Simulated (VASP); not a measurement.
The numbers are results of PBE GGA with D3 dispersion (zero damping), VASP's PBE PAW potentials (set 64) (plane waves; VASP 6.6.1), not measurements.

Input for VASP

INCAR:
```
LMAXMIX=4   # l cut-off of mixed one-centre charges
LORBIT=11   # lm-projected
GGA=PE   # PBE
ISMEAR=0   # Gaussian
NELM=100
EDIFF=1E-7
LWAVE=.FALSE.
ICHARG=11   # fixed density
SIGMA=0.05   # width (eV)
IVDW=11
PREC=Accurate
LREAL=.FALSE.
ENCUT=520   # plane-wave cut-off (eV)
SYSTEM=Zr
LASPH=.TRUE.
ALGO=Normal   # blocked Davidson
LCHARG=.FALSE.
```

### POSCAR
```
Zr
10.2514920
  0.1552987139  -0.2689852578   0.0000000000
  0.1552987139   0.2689852578   0.0000000000
  0.0000000000   0.0000000000   0.4999999764
Zr
2
Cart
  0.1552987139   0.0896619319   0.1249999941
  0.1552987139  -0.0896619319   0.3749999823
```

KPOINTS:
```
k-points along high-symmetry lines
10
Line-mode
Reciprocal
  0.000000   0.000000   0.000000 ! GAMMA
  0.000000   0.500000   0.000000 ! M

  0.000000   0.500000   0.000000 ! M
 -0.333333   0.666667   0.000000 ! K

 -0.333333   0.666667   0.000000 ! K
  0.000000   0.000000   0.000000 ! GAMMA

  0.000000   0.000000   0.000000 ! GAMMA
  0.000000   0.000000   0.500000 ! A

  0.000000   0.000000   0.500000 ! A
  0.000000   0.500000   0.500000 ! L

  0.000000   0.500000   0.500000 ! L
 -0.333333   0.666667   0.500000 ! H

 -0.333333   0.666667   0.500000 ! H
  0.000000   0.000000   0.500000 ! A

  0.000000   0.500000   0.500000 ! L
  0.000000   0.500000   0.000000 ! M

 -0.333333   0.666667   0.500000 ! H
 -0.333333   0.666667   0.000000 ! K
```

POTCAR, in this order: Zr_sv (PBE.64 set). Program: vasp_std. Read from the step before: CHGCAR.

Output

File OSZICAR:
```
       N       E                     dE             d eps       ncg     rms          rms(c)
DAV:   1     0.225310872968E+03    0.22531E+03   -0.13901E+04  2888   0.150E+03
DAV:   2    -0.203245871111E+01   -0.22734E+03   -0.22517E+03  3584   0.421E+02
DAV:   3    -0.166999097464E+02   -0.14667E+02   -0.14558E+02  5456   0.792E+01
DAV:   4    -0.170338399218E+02   -0.33393E+00   -0.33302E+00  3104   0.127E+01
DAV:   5    -0.170438343472E+02   -0.99944E-02   -0.99926E-02  4528   0.148E+00
DAV:   6    -0.170439003275E+02   -0.65980E-04   -0.65981E-04  3280   0.146E-01
DAV:   7    -0.170439014069E+02   -0.10794E-05   -0.10788E-05  4672   0.161E-02
DAV:   8    -0.170439014179E+02   -0.11054E-07   -0.12059E-07  3120   0.190E-03
   1 F= -.17924813E+02 E0= -.17923106E+02  d E =-.341393E-02
```

OUTCAR:
```
 val. band max:        9.4515914879   @ k =   0.0000   0.0000   0.4444

 cond. band min:       9.4611512705   @ k =  -0.3333   0.6667   0.2778



 k-point     1 :       0.0000    0.0000    0.0000
  band No.  band energies     occupation
      1     -39.3927      2.00000
      2     -39.2218      2.00000
      3     -17.9689      2.00000
      4     -16.9984      2.00000
      5     -16.9984      2.00000
      6     -16.8709      2.00000
      7     -16.8504      2.00000
      8     -16.8504      2.00000
      9       3.6630      2.00000
     10       6.2513      2.00000
     11      10.2658      0.00000
     12      10.2658      0.00000
     13      10.3106      0.00000
     14      10.5950      0.00000
     15      10.9671      0.00000
     16      10.9671      0.00000

 k-point     2 :       0.0000    0.0556    0.0000
  band No.  band energies     occupation
      1     -39.3885      2.00000
      2     -39.2200      2.00000
      3     -17.9584      2.00000
      4     -17.0229      2.00000
      5     -17.0063      2.00000
      6     -16.8758      2.00000
      7     -16.8751      2.00000
      8     -16.8536      2.00000
      9       3.7544      2.00000
     10       6.3365      2.00000
     11       9.9676      0.00000
     12      10.3504      0.00000
     13      10.4046      0.00000
     14      10.5565      0.00000
     15      10.8842      0.00000
     16      11.0469      0.00000

 k-point     3 :       0.0000    0.1111    0.0000
  band No.  band energies     occupation
      1     -39.3765      2.00000
      2     -39.2146      2.00000
      3     -17.9274      2.00000
      4     -17.0932      2.00000
      5     -17.0286      2.00000
      6     -16.9478      2.00000
      7     -16.8878      2.00000
      8     -16.8633      2.00000
      9       4.0204      2.00000
     10       6.5760      2.00000
     11       9.5851      0.00040
     12       9.9200      0.00000
     13      10.6017      0.00000
     14      10.6269      0.00000
...
```

The density is held fixed in this step and the k-points lie only on high-symmetry lines, not on a mesh that samples the whole zone, so the total energy and stress printed here are not to be used.

The crystal is Zr in the hcp structure, a metal. The printed band edges are only the nearest levels below and above a Fermi level at the sampled k-points, so the small distance between them is no band gap. This run sets that Fermi level, and with it the occupations, from the k-points on the lines alone; the crystal's true Fermi level has to come from the self-consistent run on a full mesh. It was relaxed first.
